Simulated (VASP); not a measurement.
**Te (relaxed from the A7 structure, space group R-3m): computed properties**

Level of theory: r2SCAN meta-GGA, VASP's PBE PAW potentials (set 64) (plane waves; VASP).

* **space group**: R-3m (166)
* **cell**: a = b = 4.5804 Å, c = 5.3400 Å, α = β = 90.00°, γ = 120.00°
* **volume per atom**: 32.34 Å³/atom
* **band gap (over mesh and band path)**: none (metal, semimetal or under 0.01 eV)
* **density**: 6.55 g/cm³

```cif
data_Te2
_chemical_formula_sum 'Te2'
_space_group_name_H-M_alt 'P 1'
_space_group_IT_number 1
_cell_length_a 4.43473
_cell_length_b 4.43473
_cell_length_c 4.43473
_cell_angle_alpha 62.185
_cell_angle_beta 62.185
_cell_angle_gamma 62.185
loop_
_space_group_symop_operation_xyz
  'x, y, z'
loop_
_atom_site_label
_atom_site_type_symbol
_atom_site_fract_x
_atom_site_fract_y
_atom_site_fract_z
_atom_site_occupancy
Te1 Te 0.25007 0.25007 0.25007 1
Te2 Te 0.74993 0.74993 0.74993 1
```

Unless said otherwise, spin-orbit coupling is left out, though it shifts the bands of the heavy elements here.

The structure was generated: Te was put into the A7 type (R-3m), which need not be its known phase. It was relaxed first, which changed the volume by +15 %. Symmetry was kept, so distortions that lower it aren't found.
